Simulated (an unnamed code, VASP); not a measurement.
# CuF in two plane-wave programs, part 2 of 2

Wanted: the spread between two codes on one cell, functional and k mesh. The cell is generated by rule, not measured, and may not be a known phase. The cell is taken from a series of runs on this material, whose earlier steps may have relaxed, scaled, displaced or heated it; both programs get it as it stands.

VASP 6.6.1 and the unnamed code.

So far: Set-up; VASP: zone-centre phonons, PBE.

The structure was built from a prototype and need not be the compound's stable phase.

## Step 3: unnamed code: zone-centre phonons, PBE

Level of this step: the unnamed code beside VASP: Kohn-Sham DFT, plane waves, PBE (unnamed code).

The unnamed code runs on its default PAW (the set named soft_2) files.

The same cell, functional, mesh and smearing now go to the unnamed code, which takes its cutoff from its data sets.

Contents of input.yaml:

```yaml
crystal:
  lattice:
    - [3.5336794622, 0.0, 0.0]
    - [-1.7668397311, 3.0602561831, 0.0]
    - [0.0, 0.0, 5.532231747]
  atoms:
    - { symbol: Cu, position: [0.3333333333, 0.6666666667, 0.25] }
    - { symbol: Cu, position: [0.6666666667, 0.3333333333, 0.75] }
    - { symbol: F, position: [0.6666666667, 0.3333333333, 0.25] }
    - { symbol: F, position: [0.3333333333, 0.6666666667, 0.75] }
kpoints:
  mp_grid: { grid: [12, 12, 8] }
hamiltonian:
  xc: pbe
scf:
  occupations: { method: methfessel_paxton, width: 0.15 }
output:
  eigenvalues: true
phonons:
  method: dfpt
```

Launch:

```
dft run input.yaml --threads 4 --pin off --max-ram 7168MiB --backend cpu --events-out ev --progress --plain --runs-dir out
```

Numbers of over 12 decimals in the logs are rounded to 6 here.

Log:

```text
zone centre: on kpoints.mp_grid the ground state, and the responses unless they are solved on pairs of k-points, stand on 215 of the mesh's 1152 k-points, reduced under 4 symmetry operations, with k and −k counted as one. Each operation leaves every solved displacement unchanged or reverses it
Engine: dft, aarch64-unknown-linux-gnu
Pseudopotentials: kind: paw
Pseudopotential: Cu, paw, valence charge 19, recommended cutoff 420 eV (normal), Cu.paw
Pseudopotential: F, paw, valence charge 7, recommended cutoff 420 eV (normal), F.paw
Functional definition: PBE
  parameter kappa = 0.804
  parameter beta = 0.066725
  exchange = pbe_x(kappa = kappa, mu = beta*pi^2/3)
  correlation = pbe_c(beta = beta)
Crystal: 4 atoms, lattice volume = 59.825 Å³
Basis set: ecut = 420 eV, 1141 PW (Γ), exchange–correlation on 48×48×80 points (8 copies of the dense FFT grid, shifted against one another)
Bands: 32, of which v1, the nominal top of the filled ones, is band 26 counted from 1 (25 counted from 0)
Symmetry: 24 space group operations
k-points: 215 of 1152 (irreducible under 4 space group operations, time reversal used)
Non-local potential: Cu, projectors of the file, l = 0: 3, l = 1: 2, l = 2: 3, l = 3: 1
Non-local potential: F, projectors of the file, l = 0: 2, l = 1: 2, l = 2: 1
PAW form: soft (Blöchl's): semilocal exchange-correlation on the pseudo side does not see the compensation charge
PAW one-centre angular grid: Cu, 590 points (default); XC on 64 Gauss nodes
PAW one-centre angular grid: F, 110 points (default); XC on 64 Gauss nodes
Initial density: superposition of atomic densities (neutral atoms: chi_scale 0, normalization atom), corrected by the library's trained network
Initial wavefunctions: pseudopotential atomic-orbital guess
Functional: x = pbe(κ = 0.804, μ = 0.219515), c = pbe(β = 0.066725)
SCF iter   1: F=—  HF=-14864.640034 eV  |F-HF|=—  |Δ(HF+E_count)|=         —  Δρ=4.25e-3  dr2=6.92e-3  ethr=1.77e-3  ⟨swp⟩=4.9  Hψ=24825  notcnv=0
preconditioner: auto → LDOS  [metal: Δε(μ)=0.004 eV  Ē_g=11.370 eV  σ=0.150 eV  W_gap=0.02  n_scr=22 (ndim 8)  ℏωp=28.8 eV  f_vac=0.192  D(μ)=2.73/eV (n_scr^D=22)  β→1.0]
SCF iter   2: F=—  HF=-14864.642968 eV  |F-HF|=—  |Δ(HF+E_count)|=   2.93e-3  S|Δr|=    0.00e0  Δρ=5.97e-3  dr2=1.20e-2  ethr=1.33e-5  ⟨swp⟩=2.0  Hψ=12528  notcnv=0
SCF iter   3: F=—  HF=-14864.640606 eV  |F-HF|=—  |Δ(HF+E_count)|=   2.36e-3  S|Δr|=    0.00e0  Δρ=2.90e-3  dr2=2.73e-3  ethr=1.33e-5  ⟨swp⟩=2.0  Hψ=11743  notcnv=0
SCF iter   4: F=—  HF=-14864.639950 eV  |F-HF|=—  |Δ(HF+E_count)|=   6.56e-4  S|Δr|=    0.00e0  Δρ=8.11e-4  dr2=2.11e-4  ethr=5.25e-6  ⟨swp⟩=2.0  Hψ=8718  notcnv=0
SCF iter   5: F=—  HF=-14864.639906 eV  |F-HF|=—  |Δ(HF+E_count)|=   4.39e-5  S|Δr|=    0.00e0  Δρ=1.38e-4  dr2=6.76e-6  ethr=4.05e-7  ⟨swp⟩=2.0  Hψ=8750  notcnv=0
SCF iter   6: F=—  HF=-14864.639909 eV  |F-HF|=—  |Δ(HF+E_count)|=   3.01e-6  S|Δr|=    0.00e0  Δρ=2.97e-5  dr2=3.44e-7  ethr=1.30e-8  ⟨swp⟩=2.0  Hψ=8967  notcnv=0
SCF iter   7: F=—  HF=-14864.639909 eV  |F-HF|=—  |Δ(HF+E_count)|=   5.03e-7  S|Δr|=    0.00e0  Δρ=8.91e-6  dr2=3.06e-8  ethr=6.62e-10  ⟨swp⟩=2.5  Hψ=9992  notcnv=0
SCF iter   8: F=—  HF=-14864.639909 eV  |F-HF|=—  |Δ(HF+E_count)|=   2.81e-9  S|Δr|=    0.00e0  Δρ=1.71e-6  dr2=1.20e-9  ethr=5.88e-11  ⟨swp⟩=2.0  Hψ=8721  notcnv=0
SCF iter   9: F=-14864.639909 eV  HF=-14864.639909 eV  |F-HF|=1.09e-11  |Δ(HF+E_count)|=  2.00e-11  S|Δr|=    0.00e0  Δρ=1.21e-7  dr2=6.51e-12  ethr=1.00e-12  ⟨swp⟩=7.6  Hψ=37877  notcnv=0
SCF 1 converged in 9 iterations: F = -14864.639909 eV  dr2 = 6.51e-12
  greatest PAW one-centre occupation: 1.000 electrons in one spin orbital (limit 2), on the Cu atom at site 1 (counted from 0), in its partial waves of l = 0
DFPT response loops at Γ: preconditioner auto → none (partly filled bands, converged f_vac=0.188); β = 0.50; Broyden in place of MSR1
SCF converged after 9 iterations
Stability not checked: this state was not tested for a lower state beside it, because cold or Methfessel-Paxton smearing, or corrected tetrahedra, fill the levels in a way that the test cannot read (fill_not_monotonic; see scf.lower_state_search)
Free energy (F): -14864.639909 eV
Harris-Foulkes:  -14864.639909 eV  (|F-HF|=1.09e-11)
Internal energy: -14864.637948 eV  (E = F + TS)
E sigma→0 (E₀):  -14864.639419 eV
Entropy (-TS):   -0.001962 eV (-0.490 meV/atom)
Fermi energy:    6.965859 eV
--- Per-component energies (eV) ---
  E_band       = -1089.227668
  E_kinetic    = 1009.975309
  E_local      = -11777.199229  (includes V_loc(G=0)·N_el)
  E_nonlocal   = 971.390546
  E_hartree    = 5117.493158
  E_xc         = -330.087671
  E_vxc        = -423.982218  (∫ρ·V_xc dr)
  E_paw        = -3763.825172  (= ΣΔE_a)
  E_vpaw       = -1104.403348  (= ΣTr[D̂ρ^β])
  E_aug_tail   = 0.004697  (compensation charges beyond the density's cutoff)
  E_ewald      = -6092.389585
  E_smearing   = -0.001962  (= −TS)
  E_closure    = 0.000000  (closes the sum)
  Σ components = -14864.639909   (vs F -14864.639909, Δ=0.00e0)
--- Band table (eV; the first three rows and the last of 215) ---
  k-point 0: bands = [... 22 lower, 6.2047, 6.9657, 6.9657, 6.9803, 6.9803, 10.0109, 11.3243, 18.3229, ... 2 higher]
  k-point 1: bands = [... 22 lower, 6.2195, 6.9662, 6.9662, 6.9796, 6.9796, 9.5491, 11.8452, 18.3157, ... 2 higher]
  k-point 2: bands = [... 22 lower, 6.2898, 6.9675, 6.9675, 6.9778, 6.9778, 8.7750, 12.8040, 18.1119, ... 2 higher]
  k-point 214: bands = [... 22 lower, 6.2403, 6.2403, 6.3358, 6.3358, 10.5887, 10.5887, 13.3001, 13.3001, ... 2 higher]
--- Phonons (Γ-DFPT): 4 representative perturbations + reference, on 215 of 1152 k-points (Σ response iterations 13) ---
  k mesh reduced under 4 symmetry operations, with k and −k counted as one. Each operation leaves every solved displacement unchanged or reverses it
  ASR residual: 3.575e-4 → 0.000e0 eV/Å²; symmetrization residual: 1.549e-6 eV/Å²
  ASR residual per site (eV/Å²): 3.57e-4 3.57e-4 3.50e-4 3.50e-4
  Γ frequencies (cm⁻¹): -56.43 -56.43 -44.05 -44.05 -5.09 0.00 0.00 0.00 63.98 72.69 72.69 101.80
  non-analytic LO–TO correction: not included (Born effective charges unavailable; polar crystals: no LO–TO splitting at Γ)
```

Elapsed: 49 s, on 4 threads of Arm Neoverse V2, shared host.

## Step 4: Side by side

Known differences besides the potentials themselves: the data sets hold 52 valence electrons in the unnamed code (on its default PAW (the set named soft_2) files) and 36 in VASP; the cutoff is 420 eV in the unnamed code and 600 eV in VASP. Total energies have different zeros and are not compared.

Zone-centre modes by rising frequency (cm⁻¹; imaginary ones negative):

```tsv
program	modes
unnamed code	-56.4, -56.4, -44.0, -44.0, -5.1, 0.0, 0.0, 0.0, 64.0, 72.7, 72.7, 101.8
VASP	-47.0, -47.0, -5.0, -0.5, -0.5, 6.4, 59.5, 72.9, 72.9, 99.9, 116.7, 116.7
```

The two lists differ in the order or number of single and degenerate modes, so they aren't paired one by one; the r.m.s. figure in the results sets the two lists side by side in order.

## Step 5: Summary of results

- r.m.s. difference of the optical zone-centre modes, each program's sorted by frequency (zone-centre phonons, PBE): 50 cm⁻¹

The r.m.s. difference of the optical zone-centre modes, each program's sorted by frequency is 50 cm⁻¹ (zone-centre phonons, PBE). The data sets hold unlike numbers of valence electrons (52 in the unnamed code and 36 in VASP), so part of the differences may come from the potentials. What causes the difference of the zone-centre phonons, PBE pair stays open here. 1 further pair of this series is not shown here. How closely two codes agree says nothing of how well the functional describes the real material.

[Lines on the potential files, build, host, timing and source positions are cut from VASP's logs without a mark.]

[Logs are printed without paths, hosts, clocks, repeated set-up lines and the standing remarks that a program may print on its own settings, such as how far it seeks lower states.]

[Hosts, paths, dates, database ids (printed as entryN), source tags and the programs' standing remarks are cut or masked in the printed files.]

[VASP runs that did not converge can be left out without a line of their own.]
